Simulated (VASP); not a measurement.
Data:

```xyz
4
Lattice="1.2564 -2.1762 0.0000 1.2564 2.1762 0.0000 0.0000 0.0000 7.6483" Properties=species:S:1:pos:R:3 pbc="T T T"
B      1.2564     0.7254     1.9121
B      1.2564    -0.7254     5.7362
N      1.2564    -0.7004     1.9121
N      1.2564     0.7254     5.7362
```

Calculation: PBE GGA, VASP's PBE PAW potentials (set 64) (plane waves; VASP 6.6.1). Settings: 600 eV cut-off, 10×10×4 Γ-centred mesh, Gaussian smearing of 0.050 eV, potentials B N.

Without a dispersion term in the relaxation, distances and binding between the weakly bound layers, chains or molecules are unreliable, and so is what depends on them.

Task: Give the force on each atom (eV/Å).

Result: 
```csv
atom,Fx,Fy,Fz
B1,0.000,1.045,0.000
B2,0.000,0.000,0.000
N3,0.000,-1.045,0.000
N4,0.000,0.000,0.000
```

Task: Give the stress tensor in GPa (positive for a compressed cell).

Result: 
```
-1.30   0.00   0.00
 0.00   1.04   0.00
 0.00   0.00   0.19
```
The pressure is its mean diagonal, -0.03 GPa.

The compound is BN in the hex structure. This cell was strained or had an atom moved on purpose.
